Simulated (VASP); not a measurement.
A cell of SnTe (rock salt) near equilibrium:

```yaml
crystal:
  lattice:
    - [0.00000, 3.20223, 3.20223]
    - [3.20223, 0.00000, 3.20223]
    - [3.20223, 3.20223, 0.00000]
  atoms:
    - { symbol: Sn, position: [0.00000, 0.00000, 0.00000] }
    - { symbol: Te, position: [0.50000, 0.50000, 0.50000] }
```

Calculation: PBE GGA, VASP's PBE PAW potentials (set 64) (plane waves; VASP 6.6.1).

Unless said otherwise, spin-orbit coupling is left out, though it shifts the bands of the heavy elements here.

```tsv
run	ΔE (meV/atom)	σxx	σyy	σzz	largest shear component, with its sign (GPa)	largest force (eV/Å)	gap (eV)
as it is	0.0	0.12	0.12	0.12	0.00	0.000	0.04
after one change	1.5	1.33	0.15	0.15	0.00	0.000	0.01
```
Stress is in GPa, positive when the cell is compressed; gaps are those on the k-mesh, and 0.00 means metallic.

Q: Name the change that produced these shifts.
A) uniaxial strain of -1.0 % along x
B) atom 2 (Te) moved by 0.150 Å along y
C) shear strain γ_yz = +0.5 %
D) isotropic strain of -3.0 %

A: A, uniaxial strain of -1.0 % along x

The compound is SnTe in the rock salt structure, which distorts at low temperature.
